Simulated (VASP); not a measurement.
# Y3PbC (Pm-3m) in VASP: notebook, part 2 of 2

VASP 6.6.1. Earlier steps stand in the parts before.

## Step 4: Single point, r2SCAN

This run uses another cell than the first one, of 23.67 Å³/atom.

Contents of POSCAR:

```
Y3PbC
1.0
    4.9100000000      0.0000000000      0.0000000000
    0.0000000000      4.9100000000      0.0000000000
    0.0000000000      0.0000000000      4.9100000000
Pb C Y
1 1 3
Direct
    0.0000000000      0.0000000000      0.0000000000
    0.5000000000      0.5000000000      0.5000000000
    0.5000000000      0.5000000000      0.0000000000
    0.0000000000      0.5000000000      0.5000000000
    0.5000000000      0.0000000000      0.5000000000
```

Contents of INCAR.step1:

```
  ALGO = Normal
  EDIFF = 1E-4
  ENCUT = 520
  GGA = PE
  ISMEAR = 1
  LASPH = True
  LCHARG = False
  LREAL = False
  LWAVE = True
  NBANDS = 34
  NELM = 100
  PREC = Accurate
  SIGMA = 0.1
```

Contents of INCAR.step2:

```
  ALGO = Normal
  EDIFF = 1E-6
  ENCUT = 520
  ISIF = 2
  ISMEAR = 1
  ISTART = 1
  LASPH = True
  LCHARG = False
  LMIXTAU = True
  LREAL = False
  LWAVE = False
  METAGGA = R2SCAN
  NBANDS = 34
  NELM = 100
  PREC = Accurate
  SIGMA = 0.1
```

Contents of KPOINTS:

```
k-points
0
Gamma
  5 5 5
```

Potentials or basis: VASP PAW PBE potentials, release 64 (Pb_d, C, Y_sv).

Run with:

```console
cat potpaw_PBE.64/Pb_d/POTCAR potpaw_PBE.64/C/POTCAR potpaw_PBE.64/Y_sv/POTCAR > POTCAR
cp INCAR.step1 INCAR
mpirun -np 1 vasp_std > vasp.out
cp INCAR.step2 INCAR
mpirun -np 1 vasp_std > vasp.out
```

OUTCAR:

```text
EDIFF = 1E-6
   ENCUT = 520
   ISIF = 2
   ISMEAR = 1
   ISTART = 1
   LASPH = True
   LREAL = False
   METAGGA = R2SCAN
   NELM = 100
   PREC = Accurate

 ion  position               nearest neighbor table
   1  0.000  0.000  0.000-   3 3.47   4 3.47   5 3.47   4 3.47   5 3.47   3 3.47   4 3.47   4 3.47
                             3 3.47   5 3.47   5 3.47   3 3.47
   2  0.500  0.500  0.500-   3 2.46   4 2.46   5 2.46   3 2.46   5 2.46   4 2.46
   3  0.500  0.500  0.000-   2 2.46   2 2.46   4 3.47   5 3.47   1 3.47   4 3.47   5 3.47   1 3.47
                             5 3.47   5 3.47   1 3.47   4 3.47   4 3.47   1 3.47
   4  0.000  0.500  0.500-   2 2.46   2 2.46   3 3.47   5 3.47   1 3.47   3 3.47   1 3.47   5 3.47
                             1 3.47   1 3.47   3 3.47   5 3.47   3 3.47   5 3.47
   5  0.500  0.000  0.500-   2 2.46   2 2.46   3 3.47   4 3.47   1 3.47   3 3.47   1 3.47   3 3.47
                             4 3.47   3 3.47   1 3.47   4 3.47   1 3.47   4 3.47

  LATTYP: Found a simple cubic cell.
 ALAT       =     4.9100000000

  Lattice vectors:

 A1 = (   4.9100000000,   0.0000000000,   0.0000000000)
 A2 = (   0.0000000000,   4.9100000000,   0.0000000000)
 A3 = (   0.0000000000,   0.0000000000,   4.9100000000)
[... 170 lines left out ...]
 cond. band min:       5.4551909085   @ k =   0.2000   0.2000   0.2000
 fundamental gap:      0.0368387267
 Fermi energy:         5.4529216118

 k-point     1 :       0.0000    0.0000    0.0000
  band No.  band energies     occupation
      1     -38.9382      2.00000
      2     -38.8308      2.00000
      3     -38.8308      2.00000
      4     -18.5632      2.00000
      5     -18.5632      2.00000
      6     -18.5632      2.00000
[... 359 lines left out ...]
     33       8.9236      0.00000
     34       8.9236      0.00000

------------------------ aborting loop because EDIFF is reached ----------------------------------------

  FORCE on cell =-STRESS in cart. coord.  units (eV):
  Direction    XX          YY          ZZ          XY          YZ          ZX
  --------------------------------------------------------------------------------------
  -------------------------------------------------------------------------------------
  Total       -0.0002728     -0.0002728     -0.0002728      0.0000000      0.0000000     -0.0000000
  in kB       -0.0036927     -0.0036927     -0.0036927      0.0000000      0.0000000     -0.0000000
  external PRESSURE =      -0.0036927 kB  Pullay stress =       0.0000000 kB

 VOLUME and BASIS-vectors are now :
 -----------------------------------------------------------------------------
  energy-cutoff  :      520.00
  volume of cell :      118.37
      direct lattice vectors                 reciprocal lattice vectors
     4.910000000  0.000000000  0.000000000     0.203665988  0.000000000  0.000000000
     0.000000000  4.910000000  0.000000000     0.000000000  0.203665988  0.000000000
     0.000000000  0.000000000  4.910000000     0.000000000  0.000000000  0.203665988

 POSITION                                       TOTAL-FORCE (eV/Angst)
 -----------------------------------------------------------------------------------
      0.00000      0.00000      0.00000         0.000000      0.000000      0.000000
      2.45500      2.45500      2.45500         0.000000      0.000000      0.000000
      2.45500      2.45500      0.00000         0.000000      0.000000      0.000000
      0.00000      2.45500      2.45500         0.000000      0.000000      0.000000
      2.45500      0.00000      2.45500         0.000000      0.000000      0.000000
 -----------------------------------------------------------------------------------
    total drift:                               -0.000000     -0.000000     -0.000000

  FREE ENERGIE OF THE ION-ELECTRON SYSTEM (eV)
  ---------------------------------------------------
  free  energy   TOTEN  =      -130.7676022271 eV

  energy  without entropy=     -130.7647526567  energy(sigma->0) =     -130.76665237
```

Wall time 1.9 min (1 thread of Intel Xeon 6975P-C (Granite Rapids), shared host); peak memory 0.28 GiB.

Results:

```yaml
Free_energy: -130.7676 eV
Pressure: 0.0 GPa
Band_gap_on_the_k_mesh: zero (an odd number of electrons rules out a gap without spin polarisation)
```

Levels at points of the mesh, in eV from the Fermi level:
| k point | band 21 | band 22 | band 23 | band 24 | band 25 | band 26 | band 27 | band 28 | band 29 | band 30 |
| --- | --- | --- | --- | --- | --- | --- | --- | --- | --- | --- |
| (0.00, 0.00, 0.00) | -1.52 | -1.52 | -1.19 | -1.19 | -0.61 | -0.61 | -0.61 | 0.31 | 0.31 | 0.31 |

Caveat: the PAW data sets were made with another functional, which shifts forces and pressure a little; spin-orbit coupling is left out, which moves the levels of the heavy elements.

## Step 5: Single point, r2SCAN

This run uses another cell than the first one, of 24.15 Å³/atom.

POSCAR: that of step 4 with these lines changed.

```diff
@@ -2,5 +2,5 @@
 1.0
-    4.9100000000      0.0000000000      0.0000000000
-    0.0000000000      4.9100000000      0.0000000000
-    0.0000000000      0.0000000000      4.9100000000
+    4.9425175039      0.0000000000      0.0000000000
+    0.0000000000      4.9425175039      0.0000000000
+    0.0000000000      0.0000000000      4.9425175039
 Pb C Y
```

Contents of INCAR.step1:

```
ALGO     = Normal         # electronic algorithm
EDIFF    = 1E-4           # SCF threshold, eV
ENCUT    = 520            # plane-wave cutoff, eV
GGA      = PE             # functional
ISMEAR   = 1              # smearing method
LASPH    = T              # aspherical terms in the spheres
LCHARG   = F              # write CHGCAR
LREAL    = F              # projectors in reciprocal space
LWAVE    = T              # write WAVECAR
NBANDS   = 34             # bands
NELM     = 80             # most SCF steps
PREC     = Accurate       # precision mode
SIGMA    = 0.1            # smearing width, eV
```

Contents of INCAR.step2:

```
ALGO     = Normal         # electronic algorithm
EDIFF    = 1E-6           # SCF threshold, eV
ENCUT    = 520            # plane-wave cutoff, eV
ISIF     = 2              # what is computed and relaxed
ISMEAR   = 1              # smearing method
ISTART   = 1            
LASPH    = T              # aspherical terms in the spheres
LCHARG   = T              # write CHGCAR
LELF     = T              # ELF
LMIXTAU  = T            
LREAL    = F              # projectors in reciprocal space
LVHAR    = T            
LWAVE    = F              # write WAVECAR
METAGGA  = R2SCAN         # meta-GGA
NBANDS   = 34             # bands
NELM     = 80             # most SCF steps
PREC     = Accurate       # precision mode
SIGMA    = 0.1            # smearing width, eV
```

KPOINTS is that of step 4.

Run with:

```console
cat potpaw_PBE.64/Pb_d/POTCAR potpaw_PBE.64/C/POTCAR potpaw_PBE.64/Y_sv/POTCAR > POTCAR
cp INCAR.step1 INCAR
mpirun -np 1 vasp_std > vasp.out
cp INCAR.step2 INCAR
mpirun -np 1 vasp_std > vasp.out
```

It took 2.2 min on 1 thread of Intel Xeon 6975P-C (Granite Rapids), shared host; peak memory 0.28 GiB.

It converged, with:

* Free energy: -130.7564 eV
* Pressure: -1.6 GPa
* Band gap on the k mesh: zero (an odd number of electrons rules out a gap without spin polarisation)

Levels at points of the mesh, in eV from the Fermi level:
| k point | band 22 | band 23 | band 24 | band 25 | band 26 | band 27 | band 28 | band 29 |
| --- | --- | --- | --- | --- | --- | --- | --- | --- |
| (0.00, 0.00, 0.00) | -1.55 | -1.17 | -1.17 | -0.58 | -0.58 | -0.58 | 0.29 | 0.29 |

Caveat: the PAW data sets were made with another functional, which shifts forces and pressure a little; spin-orbit coupling is left out, which moves the levels of the heavy elements.

## Step 6: Overview

```csv
cell,gap on the mesh (eV),pressure (GPa)
"a = 4.877 Å, 5 atoms",none,1.7
"a = 4.910 Å, 5 atoms",none,0.0
"a = 4.943 Å, 5 atoms",none,-1.6
```

Alike in all rows: task single point; level r2SCAN; potentials or basis VASP PAW PBE potentials, release 64 (Pb_d, C, Y_sv); no spin polarisation; k mesh 5 × 5 × 5; cutoff (eV) 520; smearing methfessel-paxton 0.1 eV.

Caveats: the PAW data sets were made with another functional, which shifts forces and pressure a little; spin-orbit coupling is left out, which moves the levels of the heavy elements.

Absolute energies hang on the potentials; compare differences alone.

The gap in the log of VASP goes by the Fermi energy; the results here count the filled bands.